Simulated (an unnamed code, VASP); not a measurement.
# SnO in two plane-wave programs, part 2 of 2

Wanted: the spread between two codes on one cell, functional and k mesh. The cell is generated by rule, not measured, and may not be a known phase. The cell is taken from a series of runs on this material, whose earlier steps may have relaxed, scaled, displaced or heated it; both programs get it as it stands.

VASP 6.6.1 and the unnamed code.

So far. Step 2 (unnamed code: single point, PBE, pair 1): The run ends at a pressure of 0.00 GPa, with forces up to 0.18 eV/Å. Step 3 (VASP: single point, PBE, pair 1): The run ends at a pressure of -0.04 GPa, with forces up to 0.17 eV/Å.

## (5) VASP: single point, PBE, pair 2

Level of this step: PBE; plane waves and PAW (Sn_d, O); invented cell (VASP).

A single point takes one fixed geometry, so differences don't come from the geometry; what else differs is listed under the comparison.

INCAR

```
SYSTEM = SnO
PREC = Accurate
ENCUT = 600
EDIFF = 1E-06
NELM = 120
ISMEAR = 0
SIGMA = 0.02
LREAL = .FALSE.
ALGO = Normal
GGA = PE
NBANDS = 49
LORBIT = 11
LWAVE = .FALSE.
LCHARG = .FALSE.
ISIF = 2
LASPH = .TRUE.
GGA_COMPAT = .FALSE.
EFERMI = MIDGAP
KPAR = 2
```

POSCAR

```
SnO
1.0
   -4.1730563351      0.0000000000      0.0000000000
    0.0000000000      0.0000000000     -5.2350607344
    0.0000000000     -7.2279455952      0.0000000000
Sn O
4 4
Direct
    0.5000000000      0.7510612133      0.1666666667
    0.0000000000      0.7489387867      0.6666666667
    0.0000000000      0.2489387867      0.3333333333
    0.5000000000      0.2510612133      0.8333333333
    0.0000000000      0.7652815801      0.3333333333
    0.5000000000      0.7347184199      0.8333333333
    0.5000000000      0.2347184199      0.1666666667
    0.0000000000      0.2652815801      0.6666666667
```

KPOINTS

```
Automatic mesh
0
Gamma
6 6 4
0 0 0
```

PAW data sets: Sn_d and O (PBE family, release 64).

The run is started by

```bash
$ mpirun -np 2 vasp_std
```

Numbers of over 12 decimals in the logs are rounded to 6 here.

What it wrote:

```text
[... set-up lines as in an earlier step ...]
 entering main loop
       N       E                     dE             d eps       ncg     rms          rms(c)
DAV:   1     0.109769636161E+04    0.10977E+04   -0.41352E+04  5112   0.262E+03
DAV:   2     0.183715787295E+03   -0.91398E+03   -0.87881E+03  4728   0.744E+02
DAV:   3    -0.293550558468E+02   -0.21307E+03   -0.20029E+03  5479   0.258E+02
DAV:   4    -0.495563480479E+02   -0.20201E+02   -0.19689E+02  5595   0.805E+01
[...]
DAV:  14    -0.419362499215E+02    0.63441E-06   -0.54573E-05  6157   0.457E-02    0.174E-02
DAV:  15    -0.419362456167E+02    0.43048E-05   -0.14809E-05  5624   0.203E-02    0.360E-03
DAV:  16    -0.419362454780E+02    0.13869E-06   -0.82796E-07  3300   0.676E-03
   1 F= -.41936245E+02 E0= -.41936245E+02  d E =-.310794E-86
```

OUTCAR, selected parts (step 5):

```text
  Total       -0.0893869     -0.1073950     -0.0383145      0.0000000     -0.0000000      0.0000000
  in kB       -0.9069715     -1.0896922     -0.3887613      0.0000000     -0.0000000      0.0000000
  external PRESSURE =      -0.7951417 kB  Pullay stress =       0.0000000 kB

 POSITION                                       TOTAL-FORCE (eV/Angst)
 -----------------------------------------------------------------------------------
     -2.08653     -1.20466     -3.93185         0.000000     -0.018312     -0.172375
      0.00000     -4.81863     -3.92074        -0.000000     -0.018312      0.172375
      0.00000     -2.40932     -1.30321        -0.000000      0.018312      0.172375
     -2.08653     -6.02329     -1.31432        -0.000000      0.018312     -0.172375
      0.00000     -2.40932     -4.00630         0.000000     -0.007837     -0.341210
     -2.08653     -6.02329     -3.84630        -0.000000     -0.007837      0.341210
     -2.08653     -1.20466     -1.22877         0.000000      0.007837      0.341210
      0.00000     -4.81863     -1.38877        -0.000000      0.007837     -0.341210
 -----------------------------------------------------------------------------------
    total drift:                               -0.000000     -0.000000     -0.000000

  FREE ENERGIE OF THE ION-ELECTRON SYSTEM (eV)
  ---------------------------------------------------
  free  energy   TOTEN  =       -41.9362454780 eV

  energy  without entropy=      -41.9362454780  energy(sigma->0) =      -41.93624548

[... 2 parts as in an earlier step ...]

[... 1 further part left out ...]
[key lines of the parts left out:]
E-fermi :   6.4437
```

The run ends at a pressure of -0.08 GPa, with forces up to 0.34 eV/Å.

## (6) the unnamed code: single point, PBE, pair 2

The same cell, functional, mesh and smearing now go to the unnamed code, which takes its cutoff from its data sets.

The cell is taken from a series of runs on this material, whose earlier steps may have relaxed, scaled, displaced or heated it; both programs get it as it stands.

input.yaml

```yaml
crystal:
  lattice:
    - [-4.1730563351, 0.0, 0.0]
    - [0.0, 0.0, -5.2350607344]
    - [0.0, -7.2279455952, 0.0]
  atoms:
    - { symbol: Sn, position: [0.5, 0.7510612133, 0.1666666667] }
    - { symbol: Sn, position: [0.0, 0.7489387867, 0.6666666667] }
    - { symbol: Sn, position: [0.0, 0.2489387867, 0.3333333333] }
    - { symbol: Sn, position: [0.5, 0.2510612133, 0.8333333333] }
    - { symbol: O, position: [0.0, 0.7652815801, 0.3333333333] }
    - { symbol: O, position: [0.5, 0.7347184199, 0.8333333333] }
    - { symbol: O, position: [0.5, 0.2347184199, 0.1666666667] }
    - { symbol: O, position: [0.0, 0.2652815801, 0.6666666667] }
kpoints:
  mp_grid: { grid: [6, 6, 4] }
hamiltonian:
  xc: pbe
scf:
  occupations: { method: gaussian, width: 0.02 }
output:
  forces: true
  stress: true
  eigenvalues: true
```

The run is started by

```bash
$ dft run input.yaml --threads 4 --pin off --max-ram 7168MiB --backend cpu --events-out ev --progress --plain --runs-dir out
```

What it wrote:

```text
[...]
Crystal: 8 atoms, lattice volume = 157.903 Å³
Basis set: ecut = 420 eV, 3077 PW (Γ), exchange–correlation on 60×72×100 points (8 copies of the dense FFT grid, shifted against one another)
Bands: 48, of which v1, the nominal top of the filled ones, is band 40 counted from 1 (39 counted from 0)
Symmetry: 8 space group operations
[...]
k-points: 48 of 144
[...]
k-point 0: bands = [... 36 lower, 5.1181, 5.3159, 6.9565, 7.0158, 9.7929, 11.8110, 11.9103, 11.9199, ... 3 higher]
  k-point 1: bands = [... 36 lower, 5.3538, 5.5610, 6.6684, 6.9299, 9.9450, 11.2614, 11.8157, 11.8750, ... 3 higher]
  k-point 2: bands = [... 36 lower, 6.0386, 6.0386, 6.4439, 6.4439, 10.4127, 10.4127, 11.8418, 11.8418, ... 3 higher]
  k-point 47: bands = [... 36 lower, 7.6904, 7.6904, 7.6904, 7.6904, 9.5562, 9.5562, 9.5562, 9.5562, ... 3 higher]
[key lines of the parts left out:]
SCF converged after 8 iterations
Free energy (F): -26363.227184 eV
Fermi energy:    8.956691 eV
P = ⅓ Tr σ = -0.0408 GPa (-0.408 kbar)
```

The job ended after 5.8 s (4 threads of Arm Neoverse V2, shared host).

The run ends at a pressure of -0.04 GPa, with forces up to 0.35 eV/Å.

## (7) Differences

Both answers:

| quantity | unnamed code | VASP | difference |
| --- | --- | --- | --- |
| pressure (GPa) | -0.04 | -0.08 | +0.04 |
| gap on the k mesh (eV) | 0.558 | 0.554 | +0.004 |

Forces (eV/Å; atoms numbered as in POSCAR):

| atom | unnamed code x, y, z | VASP x, y, z |
| --- | --- | --- |
| Sn1 | 0.000, -0.018, -0.180 | 0.000, -0.018, -0.172 |
| Sn2 | 0.000, -0.018, 0.180 | 0.000, -0.018, 0.172 |
| Sn3 | 0.000, 0.018, 0.180 | 0.000, 0.018, 0.172 |
| Sn4 | 0.000, 0.018, -0.180 | 0.000, 0.018, -0.172 |
| O5 | 0.000, -0.008, -0.350 | 0.000, -0.008, -0.341 |
| O6 | 0.000, -0.008, 0.350 | 0.000, -0.008, 0.341 |
| O7 | 0.000, 0.008, 0.350 | 0.000, 0.008, 0.341 |
| O8 | 0.000, 0.008, -0.350 | 0.000, 0.008, -0.341 |

The forces differ by 4.8 meV/Å r.m.s., which is 3.1 % of the r.m.s. force of 0.156 eV/Å (both taken over all components). A gap on the mesh is an upper bound, since the band edges may lie between its points.

## (8) VASP: single point, PBE, pair 3

A single point takes one fixed geometry, so differences don't come from the geometry; what else differs is listed under the comparison.

INCAR is that of step 5.

POSCAR

```
SnO
1.0
   -4.1730563351      0.0000000000      0.0000000000
    0.0000000000      0.0000000000     -5.2350607344
    0.0000000000     -7.2279455952      0.0000000000
Sn O
4 4
Direct
    0.5000000000      0.7518571234      0.1666666667
    0.0000000000      0.7481428766      0.6666666667
    0.0000000000      0.2481428766      0.3333333333
    0.5000000000      0.2518571234      0.8333333333
    0.0000000000      0.7767427652      0.3333333333
    0.5000000000      0.7232572348      0.8333333333
    0.5000000000      0.2232572348      0.1666666667
    0.0000000000      0.2767427652      0.6666666667
```

KPOINTS is that of step 5.

The run is started by

```bash
$ mpirun -np 2 vasp_std
```

What it wrote:

```text
[... set-up lines as in an earlier step ...]
 entering main loop
       N       E                     dE             d eps       ncg     rms          rms(c)
DAV:   1     0.110094290662E+04    0.11009E+04   -0.41339E+04  5065   0.262E+03
DAV:   2     0.184844331245E+03   -0.91610E+03   -0.88197E+03  4720   0.743E+02
DAV:   3    -0.288358305473E+02   -0.21368E+03   -0.20075E+03  5480   0.259E+02
DAV:   4    -0.496532747875E+02   -0.20817E+02   -0.20317E+02  5524   0.811E+01
[...]
DAV:  14    -0.420487378257E+02   -0.20213E-05   -0.49151E-05  5823   0.410E-02    0.188E-02
DAV:  15    -0.420487328171E+02    0.50086E-05   -0.16298E-05  5669   0.226E-02    0.295E-03
DAV:  16    -0.420487328028E+02    0.14343E-07   -0.10078E-06  3323   0.685E-03
   1 F= -.42048733E+02 E0= -.42048733E+02  d E =-.543242-134
```

From OUTCAR (step 8):

```text
  Total       -0.2535666     -0.2735312      0.0445058      0.0000000      0.0000000     -0.0000000
  in kB       -2.5728344     -2.7754066      0.4515822      0.0000000      0.0000000     -0.0000000
  external PRESSURE =      -1.6322196 kB  Pullay stress =       0.0000000 kB

 POSITION                                       TOTAL-FORCE (eV/Angst)
 -----------------------------------------------------------------------------------
     -2.08653     -1.20466     -3.93602         0.000000     -0.052777     -0.280784
      0.00000     -4.81863     -3.91657        -0.000000     -0.052777      0.280784
      0.00000     -2.40932     -1.29904        -0.000000      0.052777      0.280784
     -2.08653     -6.02329     -1.31849         0.000000      0.052777     -0.280784
      0.00000     -2.40932     -4.06630         0.000000     -0.023165     -0.556221
     -2.08653     -6.02329     -3.78630         0.000000     -0.023165      0.556221
     -2.08653     -1.20466     -1.16877         0.000000      0.023165      0.556221
      0.00000     -4.81863     -1.44877         0.000000      0.023165     -0.556221
 -----------------------------------------------------------------------------------
    total drift:                               -0.000000     -0.000000     -0.000000

  FREE ENERGIE OF THE ION-ELECTRON SYSTEM (eV)
  ---------------------------------------------------
  free  energy   TOTEN  =       -42.0487328028 eV

  energy  without entropy=      -42.0487328028  energy(sigma->0) =      -42.04873280

[... 2 parts as in an earlier step ...]

[... 1 further part left out ...]
[key lines of the parts left out:]
E-fermi :   6.4285
```

The run ends at a pressure of -0.16 GPa, with forces up to 0.56 eV/Å.

## (9) the unnamed code: single point, PBE, pair 3

The same cell, functional, mesh and smearing now go to the unnamed code, which takes its cutoff from its data sets.

The cell is taken from a series of runs on this material, whose earlier steps may have relaxed, scaled, displaced or heated it; both programs get it as it stands.

input.yaml, the sections that differ from step 6:

```yaml
crystal:
  lattice:
    - [-4.1730563351, 0.0, 0.0]
    - [0.0, 0.0, -5.2350607344]
    - [0.0, -7.2279455952, 0.0]
  atoms:
    - { symbol: Sn, position: [0.5, 0.7518571234, 0.1666666667] }
    - { symbol: Sn, position: [0.0, 0.7481428766, 0.6666666667] }
    - { symbol: Sn, position: [0.0, 0.2481428766, 0.3333333333] }
    - { symbol: Sn, position: [0.5, 0.2518571234, 0.8333333333] }
    - { symbol: O, position: [0.0, 0.7767427652, 0.3333333333] }
    - { symbol: O, position: [0.5, 0.7232572348, 0.8333333333] }
    - { symbol: O, position: [0.5, 0.2232572348, 0.1666666667] }
    - { symbol: O, position: [0.0, 0.2767427652, 0.6666666667] }
# kpoints, hamiltonian, scf, output: as in step 6
```

The run is started by

```bash
$ dft run input.yaml --threads 4 --pin off --max-ram 7168MiB --backend cpu --events-out ev --progress --plain --runs-dir out
```

What it wrote:

```text
[...]
Crystal: 8 atoms, lattice volume = 157.903 Å³
Basis set: ecut = 420 eV, 3077 PW (Γ), exchange–correlation on 60×72×100 points (8 copies of the dense FFT grid, shifted against one another)
Bands: 48, of which v1, the nominal top of the filled ones, is band 40 counted from 1 (39 counted from 0)
Symmetry: 8 space group operations
[...]
k-points: 48 of 144
[...]
k-point 0: bands = [... 36 lower, 5.2091, 5.2116, 6.9486, 7.0981, 9.7924, 11.7678, 11.8915, 11.9138, ... 3 higher]
  k-point 1: bands = [... 36 lower, 5.3576, 5.7314, 6.6653, 7.0116, 9.9337, 11.2412, 11.7779, 11.8937, ... 3 higher]
  k-point 2: bands = [... 36 lower, 6.0326, 6.0326, 6.5511, 6.5511, 10.3906, 10.3906, 11.8139, 11.8139, ... 3 higher]
  k-point 47: bands = [... 36 lower, 7.6604, 7.6604, 7.6604, 7.6604, 9.5531, 9.5531, 9.5531, 9.5531, ... 3 higher]
[key lines of the parts left out:]
SCF converged after 8 iterations
Free energy (F): -26363.342617 eV
Fermi energy:    8.940857 eV
P = ⅓ Tr σ = -0.1271 GPa (-1.271 kbar)
```

Wall time 5.8 s (4 threads of Arm Neoverse V2, shared host).

The run ends at a pressure of -0.13 GPa, with forces up to 0.57 eV/Å.

## (10) Side by side

Both answers:

| quantity | unnamed code | VASP | difference |
| --- | --- | --- | --- |
| pressure (GPa) | -0.13 | -0.16 | +0.04 |
| gap on the k mesh (eV) | 0.701 | 0.695 | +0.006 |

Forces (eV/Å; atoms numbered as in POSCAR):

| atom | unnamed code x, y, z | VASP x, y, z |
| --- | --- | --- |
| Sn1 | 0.000, -0.053, -0.295 | 0.000, -0.053, -0.281 |
| Sn2 | 0.000, -0.053, 0.295 | 0.000, -0.053, 0.281 |
| Sn3 | 0.000, 0.053, 0.295 | 0.000, 0.053, 0.281 |
| Sn4 | 0.000, 0.053, -0.295 | 0.000, 0.053, -0.281 |
| O5 | 0.000, -0.024, -0.570 | 0.000, -0.023, -0.556 |
| O6 | 0.000, -0.024, 0.570 | 0.000, -0.023, 0.556 |
| O7 | 0.000, 0.024, 0.570 | 0.000, 0.023, 0.556 |
| O8 | 0.000, 0.024, -0.570 | 0.000, 0.023, -0.556 |

The forces differ by 8.0 meV/Å r.m.s., which is 3.1 % of the r.m.s. force of 0.255 eV/Å (both taken over all components). A gap on the mesh is an upper bound, since the band edges may lie between its points.

## (11) Results

| Item | Value |
| --- | --- |
| r.m.s. force difference (single point, PBE, pair 1) | 2.6 meV/Å |
| r.m.s. force difference (single point, PBE, pair 2) | 4.8 meV/Å |
| r.m.s. force difference (single point, PBE, pair 3) | 3.1 % of the r.m.s. force |

What this shows: The r.m.s. force difference is 3.1 % of the r.m.s. force (single point, PBE, pair 3), at about the 3 % picked in this series as the mark of a large difference. 4 further pairs of this series are not shown here. How closely two codes agree says nothing of how well the functional describes the real material.

[Lines on the potential files, build, host, timing and source positions are cut from VASP's logs without a mark.]

[Logs are printed without paths, hosts, clocks, repeated set-up lines and the standing remarks that a program may print on its own settings, such as how far it seeks lower states.]

[Hosts, paths, dates, database ids (printed as entryN), source tags and the programs' standing remarks are cut or masked in the printed files.]

[VASP runs that did not converge can be left out without a line of their own.]
